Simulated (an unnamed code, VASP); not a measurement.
# K2TcCl6 in two plane-wave programs

One calculation is typed for both programs; each brings its own data sets. How far apart do they land? The cell is generated by rule, not measured, and may not be a known phase. The two relaxations start from unlike cells of this crystal (the structure described is the unnamed code's start), so only their ends are compared.

Calculated with the unnamed code; plane waves, with VASP 6.6.1 beside it; LDA.

The structure was built from a prototype and need not be the compound's stable phase.

## 1. The starting structure

Symmetry: Fm-3m, No. 225, cubic system. The conventional cell has a = 9.857 Å, b = 9.857 Å, c = 9.857 Å, α = 90.00°, β = 90.00°, γ = 90.00°. Nearest to K lie 12 Cl at 3.49 Å. Nearest to Tc lie 6 Cl at 2.56 Å. Nearest to Cl lie 1 Tc at 2.56 Å and 4 K at 3.49 Å. Farther neighbours and most contacts between anions are not listed.

## 2. VASP: relaxation of cell and atoms, LDA

The relaxed volume is the usual yardstick between codes: in a stiff, nearly cubic crystal its relative difference is about their pressure difference at one cell divided by the bulk modulus.

Lines of VASP's logs that name or quote its potential files are left out.

Input file INCAR:

```
SYSTEM = K2TcCl6
PREC = Accurate
ENCUT = 500
EDIFF = 1E-07
NELM = 120
ISMEAR = -1
SIGMA = 0.02
LREAL = .FALSE.
ALGO = Normal
GGA = PW92
NBANDS = 45
LASPH = .TRUE.
LORBIT = 11
LWAVE = .FALSE.
LCHARG = .FALSE.
ISIF = 3
IBRION = 2
NSW = 80
EDIFFG = -0.005
GGA_COMPAT = .FALSE.
NELMIN = 4
KPAR = 2
```

Input file POSCAR:

```
K2TcCl6
1.0
    0.0000000000      4.6607305492      4.6607305492
    4.6607305492      0.0000000000      4.6607305492
    4.6607305492      4.6607305492      0.0000000000
K Tc Cl
2 1 6
Direct
    0.2500000000      0.2500000000      0.2500000000
    0.7500000000      0.7500000000      0.7500000000
    0.0000000000      0.0000000000      0.0000000000
    0.2475628792      0.2475628792      0.7524371208
    0.7524371208      0.7524371208      0.2475628792
    0.2475628792      0.7524371208      0.2475628792
    0.7524371208      0.2475628792      0.7524371208
    0.7524371208      0.2475628792      0.2475628792
    0.2475628792      0.7524371208      0.7524371208
```

Input file KPOINTS:

```
Automatic mesh
0
Gamma
4 4 4
0 0 0
```

Potentials, in the order of the species: K_sv, Tc_pv and Cl (LDA family, release 64).

Command:

```sh
$ mpirun -np 2 vasp_std
```

Numbers of over 12 decimals in the logs are rounded to 6 here.

What it wrote:

```text
[banner, memory and clock lines left out]
running    2 mpi-ranks, on    1 nodes
 distrk:  each k-point on    1 cores,    2 groups
 distr:  one band on    1 cores,    1 groups

 POSCAR found type information on POSCAR K TcCl
 POSCAR found :  3 types and       9 ions
|                                                                             |
|               ----> ADVICE to this user running VASP <----                  |
|                                                                             |
|     You enforced a specific xc type in the INCAR file but a different       |
|     [... a line on the potential file left out ...]
|     I HOPE YOU KNOW WHAT YOU ARE DOING!                                     |
|                                                                             |

 LDA part: xc-table for (Slater(with rela. corr.)+PW92), standard interpolation
 POSCAR, INCAR and KPOINTS ok, starting setup
 FFT: planning ... GRIDC
 FFT: planning ... GRID_SOFT
 FFT: planning ... GRID
 WAVECAR not read
 entering main loop
       N       E                     dE             d eps       ncg     rms          rms(c)
DAV:   1     0.648660863773E+03    0.64866E+03   -0.34748E+04   744   0.142E+03
DAV:   2     0.633676727475E+01   -0.64232E+03   -0.63027E+03   949   0.382E+02
DAV:   3    -0.405083636730E+02   -0.46845E+02   -0.46605E+02   992   0.990E+01
DAV:   4    -0.416606549955E+02   -0.11523E+01   -0.11476E+01  1024   0.168E+01
DAV:   5    -0.417161378906E+02   -0.55483E-01   -0.55465E-01  1107   0.252E+00    0.192E+01
DAV:   6    -0.398885185964E+02    0.18276E+01   -0.12761E+01   793   0.185E+01    0.101E+01
DAV:   7    -0.392862067762E+02    0.60231E+00   -0.30608E+00   795   0.110E+01    0.636E+00
DAV:   8    -0.391952484433E+02    0.90958E-01   -0.26194E-01   824   0.292E+00    0.170E+00
DAV:   9    -0.391951953706E+02    0.53073E-04   -0.24518E-02  1059   0.648E-01    0.486E-01
DAV:  10    -0.391943669672E+02    0.82840E-03   -0.11497E-02   816   0.558E-01    0.227E-01
DAV:  11    -0.391939969180E+02    0.37005E-03   -0.20351E-03   800   0.266E-01    0.916E-02
DAV:  12    -0.391939903620E+02    0.65560E-05   -0.10172E-04   912   0.573E-02    0.473E-02
DAV:  13    -0.391939936572E+02   -0.32952E-05   -0.17245E-05  1000   0.168E-02    0.112E-02
DAV:  14    -0.391939922431E+02    0.14141E-05   -0.46379E-06   864   0.118E-02    0.448E-03
DAV:  15    -0.391939922648E+02   -0.21732E-07   -0.63441E-07   736   0.293E-03
   1 F= -.39193992E+02 E0= -.39184807E+02  d E =-.391940E+02
[...]
2 F= -.39194016E+02 E0= -.39184848E+02  d E =-.233714E-04
[...]
3 F= -.39194020E+02 E0= -.39184847E+02  d E =-.277971E-04
 curvature:  -0.36 expect dE=-0.604E-05 dE for cont linesearch -0.785E-08
 trial: gam= 0.18650 g(F)=  0.166E-04 g(S)=  0.272E-06 ort = 0.135E-05 (trialstep = 0.940E+00)
 search vector abs. value=  0.202E-04
 bond charge predicted
       N       E                     dE             d eps       ncg     rms          rms(c)
DAV:   1    -0.391940686963E+02   -0.48653E-04   -0.21604E-03   785   0.233E-01    0.449E-02
DAV:   2    -0.391940425484E+02    0.26148E-04   -0.19332E-04   795   0.857E-02    0.230E-02
DAV:   3    -0.391940349990E+02    0.75494E-05   -0.21287E-05   800   0.285E-02    0.981E-03
DAV:   4    -0.391940332553E+02    0.17437E-05   -0.85384E-06   883   0.154E-02    0.830E-03
DAV:   5    -0.391940333031E+02   -0.47752E-07   -0.54421E-07   923   0.350E-03
   4 F= -.39194033E+02 E0= -.39184865E+02  d E =-.132411E-04
 ZBRENT: can't locate minimum, use default step
 trial-energy change:   -0.000013  1 .order   -0.000014   -0.000016   -0.000013
 step:   3.7614(harm=  4.4064)  dis= 0.00132  next Energy=   -39.194058 (dE=-0.376E-04)
 reached required accuracy - stopping structural energy minimisation
```

Parts of OUTCAR (step 2):

```text
ion  position               nearest neighbor table
   1  0.250  0.250  0.250-
   2  0.750  0.750  0.750-
   3  0.000  0.000  0.000-   4 2.31   5 2.31   6 2.31   7 2.31   8 2.31   9 2.31
   4  0.248  0.248  0.752-   3 2.31
   5  0.752  0.752  0.248-   3 2.31
   6  0.248  0.752  0.248-   3 2.31
   7  0.752  0.248  0.752-   3 2.31
   8  0.752  0.248  0.248-   3 2.31
   9  0.248  0.752  0.752-   3 2.31

  LATTYP: Found a face centered cubic cell.
 ALAT       =     9.3214610984

 Subroutine GETGRP returns: Found 48 space group operations
 (whereof 48 operations were pure point group operations)

The static configuration has the point symmetry O_h .

 Found      8 irreducible k-points:

   k-points           NKPTS =      8   k-points in BZ     NKDIM =      8   number of bands    NBANDS=     45

   dimension x,y,z NGX =    48 NGY =   48 NGZ =   48
   dimension x,y,z NGXF=    96 NGYF=   96 NGZF=   96

   ENCUT  =  500.0 eV  36.75 Ry    6.06 a.u.  12.02 12.02 12.02*2*pi/ulx,y,z

   NELECT =      73.0000    total number of electrons

 k-points in reciprocal lattice and weights: Automatic mesh
   0.00000000  0.00000000  0.00000000       0.016
   0.25000000  0.00000000  0.00000000       0.125
   0.50000000  0.00000000  0.00000000       0.062
   0.25000000  0.25000000  0.00000000       0.094
   0.50000000  0.25000000  0.00000000       0.375
  -0.25000000  0.25000000  0.00000000       0.188
   0.50000000  0.50000000  0.00000000       0.047
  -0.25000000  0.50000000  0.25000000       0.094

 average (electrostatic) potential at core
       1 -33.1456       2 -33.1456       3 -78.0441       4 -96.6751       5 -96.6751
       6 -96.6751       7 -96.6751       8 -96.6751       9 -96.6751

 E-fermi :   2.6339

 k-point     1 :       0.0000    0.0000    0.0000
  band No.  band energies     occupation
    ...
     34       1.2043      2.00000
     35       1.2043      2.00000
     36       2.2227      2.00000
     37       2.2227      2.00000
     38       2.2227      2.00000
     39       5.9475      0.00000
     40       5.9475      0.00000
     41       6.7203      0.00000
     42       7.6605      0.00000
     43       7.7368      0.00000
    ...

 k-point     2 :       0.2500    0.0000    0.0000
  band No.  band energies     occupation
    ...
     34       0.9013      2.00000
     35       1.0284      2.00000
     36       2.3801      1.99999
     37       2.4556      1.99973
     38       2.4556      1.99973
     39       5.7056      0.00000
     40       5.7056      0.00000
     41       7.3851      0.00000
     42       8.1768      0.00000
     43       8.2664      0.00000
    ...

 k-point     3 :       0.5000    0.0000    0.0000
  band No.  band energies     occupation
    ...
     34       0.7845      2.00000
     35       0.7845      2.00000
     36       2.4595      1.99967
     37       2.6107      1.52307
     38       2.6107      1.52303
     39       5.5158      0.00000
     40       5.5158      0.00000
     41       8.4624      0.00000
     42       8.4677      0.00000
     43       9.2376      0.00000
    ...

  Total       -0.0135122     -0.0135122     -0.0135122      0.0000000     -0.0000000      0.0000000
  in kB       -0.1070311     -0.1070311     -0.1070311      0.0000000     -0.0000000      0.0000000
  external PRESSURE =      -0.1070311 kB  Pullay stress =       0.0000000 kB

  energy-cutoff  :      500.00
  volume of cell :      202.27
      direct lattice vectors                 reciprocal lattice vectors
     0.000000000  4.659065729  4.659065729    -0.107317653  0.107317653  0.107317653
     4.659065729 -0.000000000  4.659065729     0.107317653 -0.107317653  0.107317653
     4.659065729  4.659065729  0.000000000     0.107317653  0.107317653 -0.107317653

 POSITION                                       TOTAL-FORCE (eV/Angst)
 -----------------------------------------------------------------------------------
      2.32953      2.32953      2.32953        -0.000000      0.000000      0.000000
      6.98860      6.98860      6.98860         0.000000      0.000000      0.000000
      0.00000      4.65907      4.65907         0.000000      0.000000      0.000000
      4.65907      4.65907      2.30710         0.000000      0.000000      0.004580
      4.65907      4.65907      7.01103         0.000000      0.000000     -0.004580
      4.65907      2.30710      4.65907         0.000000      0.004580      0.000000
      4.65907      7.01103      4.65907         0.000000     -0.004580      0.000000
      2.30710      4.65907      4.65907         0.004580      0.000000      0.000000
      7.01103      4.65907      4.65907        -0.004580      0.000000      0.000000
 -----------------------------------------------------------------------------------
    total drift:                                0.000000      0.000000      0.000000

  FREE ENERGIE OF THE ION-ELECTRON SYSTEM (eV)
  ---------------------------------------------------
  free  energy   TOTEN  =       -39.1940333031 eV

  energy  without entropy=      -39.1756973120  energy(sigma->0) =      -39.18486531

 reached required accuracy - stopping structural energy minimisation

 total charge
# of ion       s       p       d       tot
------------------------------------------
    1        1.952   5.557   0.026   7.535
    2        1.952   5.557   0.026   7.535
    3        0.386   6.526   4.979  11.891
    4        1.602   3.495   0.000   5.096
    5        1.602   3.495   0.000   5.096
    6        1.602   3.495   0.000   5.096
    7        1.602   3.495   0.000   5.096
    8        1.602   3.495   0.000   5.096
    9        1.602   3.495   0.000   5.096
--------------------------------------------------
tot         13.902  38.607   5.030  57.540

[... 3 further parts left out ...]
```

[end of part 1 of 2]

[Lines on the potential files, build, host, timing and source positions are cut from VASP's logs without a mark.]

[Logs are printed without paths, hosts, clocks, repeated set-up lines and the standing remarks that a program may print on its own settings, such as how far it seeks lower states.]

[Hosts, paths, dates, database ids (printed as entryN), source tags and the programs' standing remarks are cut or masked in the printed files.]

[VASP runs that did not converge can be left out without a line of their own.]
